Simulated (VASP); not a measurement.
A convergence study with VASP on NbC (rock salt): a few settings are varied, all else stays as given below, so the limit is that of these other settings. The cell's lengths are 1 % over those of the tabulated start and one atom is moved, so it is off equilibrium.

```
CELL_PARAMETERS angstrom
      0.00000     2.25735     2.25735
      2.25735     0.00000     2.25735
      2.25735     2.25735     0.00000
ATOMIC_POSITIONS crystal
  Nb 0.00000 0.00000 0.00000
  C  0.48658 0.51342 0.51342
```

All values below come from PBE GGA, VASP's PBE PAW potentials (set 64) (plane waves; VASP 6.6.1). The last row used: 700 eV cut-off, 12×12×12 Γ-centred mesh, first-order Methfessel-Paxton smearing of 0.10 eV, potentials Nb_sv C.

```csv
setting,E (eV/atom),pressure (GPa),electronic steps
"ALGO = Normal, EDIFF = 1E-2",-10.2559,-7.41,9
"ALGO = Normal, EDIFF = 1E-3",-10.2562,-6.58,10
"ALGO = Normal, EDIFF = 1E-4",-10.2562,-6.04,11
"ALGO = Normal, EDIFF = 1E-5",-10.2562,-5.81,12
"ALGO = Normal, EDIFF = 1E-6",-10.2562,-5.83,13
"ALGO = Normal, EDIFF = 1E-8",-10.2562,-5.76,17
"ALGO = Normal, EDIFF = 1E-9",-10.2562,-5.75,18
"ALGO = Fast, EDIFF = 1E-2",-10.2518,-9.86,10
"ALGO = Fast, EDIFF = 1E-3",-10.2557,-6.07,14
"ALGO = Fast, EDIFF = 1E-4",-10.2561,-5.92,18
"ALGO = Fast, EDIFF = 1E-5",-10.2562,-6.40,24
"ALGO = Fast, EDIFF = 1E-6",-10.2562,-6.03,35
"ALGO = Fast, EDIFF = 1E-7",-10.2562,-5.75,47
"ALGO = Fast, EDIFF = 1E-8",-10.2562,-5.75,59
"ALGO = Fast, EDIFF = 1E-9",-10.2562,-5.75,62
"ALGO = All, EDIFF = 1E-2",-10.2539,-6.72,13
"ALGO = All, EDIFF = 1E-3",-10.2556,-5.63,15
"ALGO = All, EDIFF = 1E-4",-10.2561,-5.58,19
"ALGO = All, EDIFF = 1E-5",-10.2562,-5.71,24
"ALGO = All, EDIFF = 1E-6",-10.2562,-5.73,29
"ALGO = All, EDIFF = 1E-7",-10.2562,-5.75,35
"ALGO = All, EDIFF = 1E-8",-10.2562,-5.75,41
"ALGO = All, EDIFF = 1E-9",-10.2562,-5.75,46
```

Left out are rungs that failed or repeat a setting and relaxations that didn't move; long series are thinned to 24 rows.

The compound is NbC in the rock salt structure. The cell was not relaxed at this level, it is distorted from the ideal structure. The electron count is odd and the run is not spin-polarised, which forces a metal.
